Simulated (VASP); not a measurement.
# AlVN (an interface model) in VASP: relaxation of the atoms with PBE

Aim: the relaxation of the atoms of AlVN (an interface model) with PBE.

Program: VASP 6.6.1. These are calculated values, not measurements. Logs are shortened: lines on timing, memory, paths and dates and some standing lists are left out, and cuts for length are marked.

### 1 The structure

The cell holds a interface, 12 atoms: a = 2.912 Å, b = 2.912 Å, c = 26.383 Å, α = 90.00°, β = 90.00°, γ = 90.00°.

The cell was built by a generator and needn't be a form met in nature.

### 2 Relaxation of the atoms, PBE

The input, INCAR:

```
PREC = Accurate ; ENCUT = 520
EDIFF = 1E-6 ; ISMEAR = 1
SIGMA = 0.1 ; LREAL = F
LASPH = T ; NELM = 120
ALGO = Normal ; ISIF = 2
LWAVE = F ; LCHARG = F
LDIPOL = T ; IDIPOL = 3
DIPOL = 0.5 0.5 0.450 ; GGA = PE
IBRION = 2 ; NSW = 90
EDIFFG = -0.02 ; KPAR = 4
```

The input, KPOINTS:

```
regular mesh
0
Gamma
  11 11 1
```

The input, POSCAR:

```
AlVN
1.0
    2.9124880100      0.0000000000      0.0000000000
    0.0000000000      2.9124880100      0.0000000000
    0.0000000000      0.0000000000     26.3833183600
V N Al
4 4 4
Selective dynamics
Direct
    0.0000000000      0.0000000000      0.2274164300  F F F
    0.5000000000      0.5000000000      0.3054748400  T T T
    0.0000000000      0.0000000000      0.3835332600  T T T
    0.5000000000      0.5000000000      0.4615916700  T T T
    0.5000000000      0.5000000000      0.2274164300  F F F
    0.0000000000      0.0000000000      0.3054748400  T T T
    0.5000000000      0.5000000000      0.3835332600  T T T
    0.0000000000      0.0000000000      0.4615916700  T T T
    0.5000000000      0.0000000000      0.5468728300  T T T
    0.0000000000      0.5000000000      0.6221110200  T T T
    0.5000000000      0.0000000000      0.6973492000  T T T
    0.0000000000      0.5000000000      0.7725835700  T T T
```

Potentials or basis: VASP PAW PBE potentials, release 64 (V_sv, N, Al).

Run with:

```bash
$ cat potpaw_PBE.64/V_sv/POTCAR potpaw_PBE.64/N/POTCAR potpaw_PBE.64/Al/POTCAR > POTCAR
$ mpirun -np 4 vasp_std > vasp.out
```

OUTCAR:

```text
PREC = Accurate
   ENCUT = 520
   EDIFF = 1E-6
   ISMEAR = 1
   LREAL = F
   LASPH = T
   NELM = 120
   ISIF = 2
   GGA = PE
   IBRION = 2
   NSW = 90
   EDIFFG = -0.02

 ion  position               nearest neighbor table
   1  0.000  0.000  0.227-   6 2.06   5 2.06   5 2.06   5 2.06   5 2.06   2 2.91   2 2.91   2 2.91
                             2 2.91
   2  0.500  0.500  0.305-   5 2.06   6 2.06   6 2.06   6 2.06   6 2.06   7 2.06   1 2.91   1 2.91
                             1 2.91   1 2.91   3 2.91   3 2.91   3 2.91   3 2.91
   3  0.000  0.000  0.384-   8 2.06   7 2.06   7 2.06   7 2.06   7 2.06   6 2.06   4 2.91   4 2.91
                             4 2.91   4 2.91   2 2.91   2 2.91   2 2.91   2 2.91
   4  0.500  0.500  0.462-   7 2.06   8 2.06   8 2.06   8 2.06   8 2.06   9 2.68   9 2.68   3 2.91
                             3 2.91   3 2.91   3 2.91
   5  0.500  0.500  0.227-   2 2.06   1 2.06   1 2.06   1 2.06   1 2.06
   6  0.000  0.000  0.305-   1 2.06   2 2.06   2 2.06   2 2.06   2 2.06   3 2.06
   7  0.500  0.500  0.384-   4 2.06   3 2.06   3 2.06   3 2.06   3 2.06   2 2.06
   8  0.000  0.000  0.462-   3 2.06   4 2.06   4 2.06   4 2.06   4 2.06
   9  0.500  0.000  0.547-   4 2.68   4 2.68  10 2.86  10 2.86  10 2.86  10 2.86
  10  0.000  0.500  0.622-  11 2.86  11 2.86  11 2.86  11 2.86   9 2.86   9 2.86   9 2.86   9 2.86

  11  0.500  0.000  0.697-  12 2.86  12 2.86  12 2.86  12 2.86  10 2.86  10 2.86  10 2.86  10 2.86

  12  0.000  0.500  0.773-  11 2.86  11 2.86  11 2.86  11 2.86

  LATTYP: Found a simple tetragonal cell.
 ALAT       =     2.9124880100
 C/A-ratio  =     9.0586873729

  Lattice vectors:

 A1 = (   2.9124880100,   0.0000000000,   0.0000000000)
 A2 = (   0.0000000000,   2.9124880100,   0.0000000000)
 A3 = (   0.0000000000,   0.0000000000,  26.3833183600)

Analysis of symmetry for initial positions (statically):
=====================================================================
 Subroutine PRICEL returns:
 Original cell was already a primitive cell.

 Routine SETGRP: Setting up the symmetry group for a
 simple tetragonal supercell.

 Subroutine GETGRP returns: Found  4 space group operations
 (whereof  4 operations were pure point group operations)
 out of a pool of 16 trial point group operations.

The static configuration has the point symmetry C_2v.

Analysis of symmetry for dynamics (positions and initial velocities):
=====================================================================
 Subroutine PRICEL returns:
 Original cell was already a primitive cell.

 Routine SETGRP: Setting up the symmetry group for a
 simple tetragonal supercell.

 Subroutine GETGRP returns: Found  4 space group operations
 (whereof  4 operations were pure point group operations)
[... 185 lines left out ...]
  free energy    TOTEN  =       -90.25879879 eV

  energy without entropy =      -90.25331322  energy(sigma->0) =      -90.25697027

------------------------ aborting loop because EDIFF is reached ----------------------------------------

  FORCE on cell =-STRESS in cart. coord.  units (eV):
  Direction    XX          YY          ZZ          XY          YZ          ZX
  --------------------------------------------------------------------------------------
  -------------------------------------------------------------------------------------
  Total       -6.5956791     -6.5955320      0.0284859      0.0000000      0.0000000      0.0000000
  in kB      -47.2185224    -47.2174692      0.2039308      0.0000000      0.0000000      0.0000000
  external PRESSURE =     -31.4106869 kB  Pullay stress =       0.0000000 kB
[... 27 lines left out ...]
  FREE ENERGIE OF THE ION-ELECTRON SYSTEM (eV)
  ---------------------------------------------------
  free  energy   TOTEN  =       -90.2587987933 eV

  energy  without entropy=      -90.2533132227  energy(sigma->0) =      -90.25697027

 dipolmoment           0.000000      0.000000     -0.017903 electrons x Angstroem

--------------------------------------- Ionic step        2  -------------------------------------------

 number of electron      84.0000006 magnetization

------------------------ aborting loop because EDIFF is reached ----------------------------------------
[... 81 lines left out ...]
  FREE ENERGIE OF THE ION-ELECTRON SYSTEM (eV)
  ---------------------------------------------------
  free  energy   TOTEN  =       -90.4869347925 eV

  energy  without entropy=      -90.4860735476  energy(sigma->0) =      -90.48664771

[... ionic steps 4 to 11 ...]

--------------------------------------- Ionic step       12  -------------------------------------------

 number of electron      84.0000011 magnetization

------------------------ aborting loop because EDIFF is reached ----------------------------------------
[... 87 lines left out ...]
--------------------------------------- Ionic step       14  -------------------------------------------

 number of electron      84.0000011 magnetization

 dipolmoment           0.000000      0.000000      0.047255 electrons x Angstroem

 Free energy of the ion-electron system (eV)
  ---------------------------------------------------
  ext. energy  EPLUGINS =         0.00000000
  ---------------------------------------------------
  free energy    TOTEN  =       -90.52696095 eV

  energy without entropy =      -90.52845167  energy(sigma->0) =      -90.52745786

 E-fermi :   4.6964     XC(G=0):  -8.1057

 val. band max:        4.6787156346   @ k =   0.2727   0.1818   0.0000
 cond. band min:       4.6990965256   @ k =   0.0909   0.0909   0.0000
 fundamental gap:      0.0203808909
 Fermi energy:         4.6964133838

 k-point     1 :       0.0000    0.0000    0.0000
  band No.  band energies     occupation
      1     -60.6196      2.00000
      2     -60.5466      2.00000
      3     -60.5336      2.00000
      4     -60.3927      2.00000
      5     -34.5830      2.00000
      6     -34.4261      2.00000
[... 1261 lines left out ...]
     49       5.8673     -0.00000
     50       5.8858     -0.00000

 [... further k-points ...]

------------------------ aborting loop because EDIFF is reached ----------------------------------------

 vacuum level on the upper side and lower side of the slab       (xc-potential included)        -0.257        -1.012

  FORCE on cell =-STRESS in cart. coord.  units (eV):
  Direction    XX          YY          ZZ          XY          YZ          ZX
  --------------------------------------------------------------------------------------
  -------------------------------------------------------------------------------------
  Total       -7.7926865     -7.3362177      0.4062216      0.0000000      0.0000000      0.0000000
  in kB      -55.7879082    -52.5200441      2.9081439      0.0000000      0.0000000      0.0000000
  external PRESSURE =     -35.1332694 kB  Pullay stress =       0.0000000 kB
[... 27 lines left out ...]
  FREE ENERGIE OF THE ION-ELECTRON SYSTEM (eV)
  ---------------------------------------------------
  free  energy   TOTEN  =       -90.5269609491 eV

  energy  without entropy=      -90.5284516687  energy(sigma->0) =      -90.52745786

 reached required accuracy - stopping structural energy minimisation

 vacuum level on the upper side and lower side of the slab         8.233         7.455
```

CONTCAR:

```text
AlVN
   1.00000000000000
     2.9124880100000001    0.0000000000000000    0.0000000000000000
     0.0000000000000000    2.9124880100000001    0.0000000000000000
     0.0000000000000000    0.0000000000000000   26.3833183600000005
  V               N               Al
     4     4     4
Selective dynamics
Direct
[... 13 lines left out ...]
  0.00000000E+00  0.00000000E+00  0.00000000E+00
  0.00000000E+00  0.00000000E+00  0.00000000E+00
  0.00000000E+00  0.00000000E+00  0.00000000E+00
  0.00000000E+00  0.00000000E+00  0.00000000E+00
  0.00000000E+00  0.00000000E+00  0.00000000E+00
  0.00000000E+00  0.00000000E+00  0.00000000E+00
  0.00000000E+00  0.00000000E+00  0.00000000E+00
  0.00000000E+00  0.00000000E+00  0.00000000E+00
  0.00000000E+00  0.00000000E+00  0.00000000E+00
  0.00000000E+00  0.00000000E+00  0.00000000E+00
  0.00000000E+00  0.00000000E+00  0.00000000E+00
  0.00000000E+00  0.00000000E+00  0.00000000E+00
```

It took 19 min on 4 MPI ranks of AMD EPYC 9R45 (Zen 5), shared host; peak memory 0.54 GiB.

What came out:

```yaml
Free_energy: -90.5270 eV
Energy_gained_by_relaxing: 22.3 meV/atom
Ionic_steps: 14
Band_gap_on_the_k_mesh: none (metal or under the smearing width)
```

Step by step:
```tsv
step	energy change (eV)	largest force (eV/Å)	pressure (GPa)
1	0.0000	2.6557	-3.14
2	-0.1951	2.2831	-3.09
3	-0.2281	2.0301	-2.87
4	-0.2535	1.9236	-3.00
5	-0.2566	1.8779	-3.10
6	-0.2630	1.9940	-3.14
7	-0.2641	2.0741	-3.12
8	-0.2653	2.0533	-3.19
9	-0.2663	2.0070	-3.26
10	-0.2672	1.9980	-3.33
11	-0.2675	1.9856	-3.41
12	-0.2679	1.9990	-3.46
13	-0.2680	2.0075	-3.48
14	-0.2682	2.0078	-3.51
```

Final structure:
```xyz
12
Lattice="2.9125 0.0000 0.0000 0.0000 2.9125 0.0000 0.0000 0.0000 26.3833" Properties=species:S:1:pos:R:3 pbc="T T T"
V     0.0000    0.0000    6.0000
V     1.4562    1.4562    7.9755
V     0.0000    0.0000   10.2304
V     1.4562    1.4562   12.0678
N     1.4562    1.4562    6.0000
N     0.0000    0.0000    7.9800
N     1.4562    1.4562   10.0697
N     0.0000    0.0000   12.3054
Al    1.4562    0.0000   14.4364
Al    0.0000    1.4562   16.4247
Al    1.4562    0.0000   18.4168
Al    0.0000    1.4562   20.4342
```

Caveat: the run has no spin polarisation. With open d or f shells a metallic result of PBE can be an artefact of self-interaction; +U or a hybrid may open a gap.
